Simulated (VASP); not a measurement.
VASP runs on NbO (space group Pm-3m) share one base input (LDA (Ceperley-Alder, Perdew-Zunger), plane waves, VASP's LDA PAW potentials (set 64)) and change the settings named in each case.

### POSCAR
```
NbO
1.0
  4.2103000000   0.0000000000   0.0000000000
  0.0000000000   4.2103000000   0.0000000000
  0.0000000000   0.0000000000   4.2103000000
Nb O
3 3
Cartesian
  0.0000000000   2.1051500000   2.1051500000
  2.1051500000   0.0000000000   2.1051500000
  2.1051500000   2.1051500000   0.0000000000
  2.1051500000   0.0000000000   0.0000000000
  0.0000000000   2.1051500000   0.0000000000
  0.0000000000   0.0000000000   2.1051500000
```

INCAR:
```
ALGO=Normal
EDIFF=1E-6
ENCUT=400
ISIF=2
ISMEAR=0
LASPH=.True.
LCHARG=.False.
LMAXMIX=4
LREAL=.False.
LWAVE=.False.
NELM=100
PREC=Accurate
SIGMA=0.2
SYSTEM=NbO
```

### KPOINTS
```
Automatic mesh
0
gamma
  4 4 4
```

POTCAR, in this order: Nb_sv O (LDA.64 set). Program: vasp_std.

| change | E(σ→0) (eV/atom) | pressure (GPa) | −TS (eV) |
|---|---|---|---|
| base run | -10.6651 | -12.84 | -0.0636 |
| GGA = PS, POTCAR Nb_sv O (PBE.64 set) | -10.2055 | -8.28 | -0.0666 |
| GGA_COMPAT = .FALSE., LNONCOLLINEAR = .TRUE., LSORBIT = .TRUE., MAGMOM = 0.0 0.0 0.0 0.0 0.0 0.0 0.0 0.0 0.0 0.0 0.0 0.0 0.0 0.0 0.0 0.0 0.0 0.0, program vasp_ncl | -10.7092 | ? | ? |
| KPOINTS 1×1×1 Γ-centred mesh | -9.0624 | -1.27 | -0.2120 |

What belongs in the gaps?

- GGA_COMPAT = .FALSE., LNONCOLLINEAR = .TRUE., LSORBIT = .TRUE., MAGMOM = 0.0 0.0 0.0 0.0 0.0 0.0 0.0 0.0 0.0 0.0 0.0 0.0 0.0 0.0 0.0 0.0 0.0 0.0, program vasp_ncl, pressure (GPa): -12.82
- GGA_COMPAT = .FALSE., LNONCOLLINEAR = .TRUE., LSORBIT = .TRUE., MAGMOM = 0.0 0.0 0.0 0.0 0.0 0.0 0.0 0.0 0.0 0.0 0.0 0.0 0.0 0.0 0.0 0.0 0.0 0.0, program vasp_ncl, −TS (eV): -0.0634

Energies of different potentials or functionals have different zeros.  At 400 eV the pressure can carry a Pulay error.

Left out are runs that ran out of time, are held back, or changed the cell or the kind of run, fixed moments of cells without a moment, rows past the twelfth, gaps on odd meshes, pressures of charged cells and columns that move by less than the noise.

The structure comes from a measured NbO entry (Pm-3m) of the Crystallography Open Database, whose conditions weren't checked. The cell was not relaxed at this level.
